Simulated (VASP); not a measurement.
# PtS₂: convergence, relaxation of the cell

PtS₂, P-3m1 (no. 164), 3 atoms in the cell. LDA; PAW potentials Pt, S (LDA set). VASP 6.6.1.

Wanted: cell volume within 0.2 %; lattice lengths within 0.1 %; shortest distances from each atom, periodic images included within 0.005 Å.

What the run is for: cell; Accuracy asked: standard.

The series start from Plane-wave cutoff (eV): 390; k-point mesh: 6 × 6 × 4; Relaxation passes: 2; Ionic threshold (EDIFFG): -0.005; Electronic threshold (eV): 1e-6; Precision mode (PREC): Accurate; Relaxation algorithm: IBRION=2 POTIM=0.5. Each series keeps the choices made before it, and each single choice may use up half of a tolerance. Times cover all steps of a run.

## Plane-wave cutoff (eV)

| Plane-wave cutoff (eV) | Cell volume (Å³) | Lattice lengths, largest deviation against the largest value | Shortest distances from each atom, periodic images included, largest deviation (Å) | Time (s) |
|---|---|---|---|---|
| 260 | 49.3 | 1.7 % | 0.0567 | 121 |
| 300 | 49.79 | 0.88 % | 0.0296 | 138 |
| 340 | 50 | 0.55 % | 0.0184 | 198 |
| 390 | 50.21 | 0.17 % | 0.0061 | 144 |
| 460 | 50.21 | 0.18 % | 0.0059 | 202 |
| 550 | 50.27 | 0.028 % | 0.0019 | 256 |
| 690 (reference) | 50.31 | 0 % | 0.0000 | 484 |

Chosen: 550, the loosest value from which every tighter one stays within half of the tolerance.

## k-point mesh

| k-point mesh | Cell volume (Å³) | Lattice lengths, largest deviation against the largest value | Shortest distances from each atom, periodic images included, largest deviation (Å) | Time (s) |
|---|---|---|---|---|
| 3 × 3 × 2 | 52.73 | 6.4 % | 0.1397 | 68 |
| 4 × 4 × 3 | 50.35 | 0.29 % | 0.0408 | 89 |
| 5 × 5 × 3 | 50.82 | 1.9 % | 0.0701 | 126 |
| 6 × 6 × 4 | 50.27 | 0.79 % | 0.0261 | 256 |
| 7 × 7 × 5 | 49.89 | 0.05 % | 0.0012 | 376 |
| 9 × 9 × 6 (reference) | 49.91 | 0 % | 0.0000 | 606 |

Chosen: 9 × 9 × 6; the next looser run is off by more than half of the tolerance, so convergence isn't shown beyond this value.

## Relaxation passes

| Relaxation passes | Cell volume (Å³) | Lattice lengths, largest deviation against the largest value | Shortest distances from each atom, periodic images included, largest deviation (Å) | Time (s) |
|---|---|---|---|---|
| 1 | 49.91 | 0 % | 0.0000 | 594 |
| 2 | 49.91 | 0 % | 0.0000 | 606 |
| 3 (reference) | 49.91 | 0 % | 0.0000 | 638 |

Chosen: 1.

## Ionic threshold (EDIFFG)

| Ionic threshold (EDIFFG) | Cell volume (Å³) | Lattice lengths, largest deviation against the largest value | Shortest distances from each atom, periodic images included, largest deviation (Å) | Time (s) |
|---|---|---|---|---|
| -0.05 | 50.16 | 0.4 % | 0.0195 | 432 |
| -0.02 | 50.05 | 0.29 % | 0.0106 | 464 |
| -0.01 | 49.99 | 0.23 % | 0.0056 | 622 |
| -0.005 | 49.91 | 0.048 % | 0.0009 | 594 |
| -0.002 (reference) | 49.92 | 0 % | 0.0000 | 698 |

Chosen: -0.005.

## Electronic threshold (eV)

| Electronic threshold (eV) | Cell volume (Å³) | Lattice lengths, largest deviation against the largest value | Shortest distances from each atom, periodic images included, largest deviation (Å) | Time (s) |
|---|---|---|---|---|
| 0.0001 | 49.91 | 0.057 % | 0.0006 | 455 |
| 1e-5 | 49.95 | 0.058 % | 0.0015 | 570 |
| 1e-6 | 49.91 | 0.041 % | 0.0010 | 594 |
| 1e-7 (reference) | 49.92 | 0 % | 0.0000 | 642 |

Chosen: 1e-6.

## Precision mode (PREC)

| Precision mode (PREC) | Cell volume (Å³) | Lattice lengths, largest deviation against the largest value | Shortest distances from each atom, periodic images included, largest deviation (Å) | Time (s) |
|---|---|---|---|---|
| Normal | 49.95 | 0.1 % | 0.0025 | 361 |
| Accurate (reference) | 49.91 | 0 % | 0.0000 | 594 |

Chosen: Accurate; the one before it in the list is off by more than half of the tolerance.

## Relaxation algorithm

| Relaxation algorithm | Cell volume (Å³) | Lattice lengths, largest deviation against the largest value | Shortest distances from each atom, periodic images included, largest deviation (Å) | Time (s) |
|---|---|---|---|---|
| IBRION=2 POTIM=0.5 | 49.91 | 0 % | 0.0000 | 594 |
| IBRION=2 POTIM=0.2 | 49.93 | 0.05 % | 0.0018 | 567 |
| IBRION=1 POTIM=0.5 | 49.97 | 0.16 % | 0.0045 | 446 |
| IBRION=1 POTIM=0.2 | 49.97 | 0.14 % | 0.0044 | 473 |

Chosen: IBRION=2 POTIM=0.5; no other choice that stays within half of the tolerance saves 30 % of the time.

## All choices together

| Input | Cell volume (Å³) | Lattice lengths, largest deviation against the largest value | Shortest distances from each atom, periodic images included, largest deviation (Å) | Time (s) |
|---|---|---|---|---|
| the program's defaults (naive) | 50.05 | 1.2 % | 0.0241 | 20 |
| chosen settings | 49.91 | 0.053 % | 0.0018 | 594 |
| reference settings throughout | 49.94 | 0 % | 0.0000 | 1169 |

The chosen settings stay within the tolerance of the reference run, but the reference itself isn't shown to be converged in: k-point mesh.

Values of the reference run: Lattice lengths: 3.562, 3.562, 4.546 Å.

## The input

INCAR.step1:
```
SYSTEM = PtS2
  GGA = CA
  ISMEAR = 0
  SIGMA = 0.03
  LWAVE = .FALSE.
  LCHARG = .FALSE.
  NSW = 80
  PREC = Accurate
  LASPH = .TRUE.
  LREAL = .FALSE.
  ALGO = Normal
  EDIFF = 1E-6
  NELM = 120
  GGA_COMPAT = .FALSE.
  IBRION = 2
  ISIF = 3
  EDIFFG = -0.005
  NELMIN = 4
  ENCUT = 550
  EFERMI = MIDGAP
  POTIM = 0.5
```

INCAR.step2, as INCAR.step1 but for:
```
- NSW = 80
- IBRION = 2
- ISIF = 3
- EDIFFG = -0.005
- NELMIN = 4
- POTIM = 0.5
+ ISIF = 2
```

KPOINTS:
```
Automatic mesh
0
Gamma
  9 9 6
  0 0 0
```

POSCAR.step1:
```
PtS2
1.0
    3.5432000000      0.0000000000      0.0000000000
   -1.7716000000      3.0685012107      0.0000000000
    0.0000000000      0.0000000000      5.0388000000
Pt S
1 2
Direct
    0.0000000000      0.0000000000      0.0000000000
    0.6666666667      0.3333333333      0.7730000000
    0.3333333333      0.6666666667      0.2270000000
```

Commands (each step's output is kept before the next begins):
```
cat potpaw_LDA.64/Pt/POTCAR potpaw_LDA.64/S/POTCAR > POTCAR
cp INCAR.step1 INCAR
cp POSCAR.step1 POSCAR
mpirun -np 1 vasp_std > vasp.out
cp CONTCAR POSCAR
cp INCAR.step2 INCAR
mpirun -np 1 vasp_std > vasp.out
```

The chosen input took VASP 6.6.1 594 s on 1 core (Intel Xeon Platinum 8259CL @ 2.50GHz (Skylake/Cascade Lake)), a shared host.

## An input that fails: cell relaxed at a low cutoff

It runs to its end, but against the unchanged starting input it is off by 17 % in the cell volume, 9.3 % in the lattice lengths, 0.3963 Å in the shortest distances from each atom, periodic images included.

Changes against the starting input:
```
(all steps)
- PREC = Accurate
- NELM = 120
- ENCUT = 390
+ PREC = Low
+ NELM = 81
+ ENCUT = 180
```
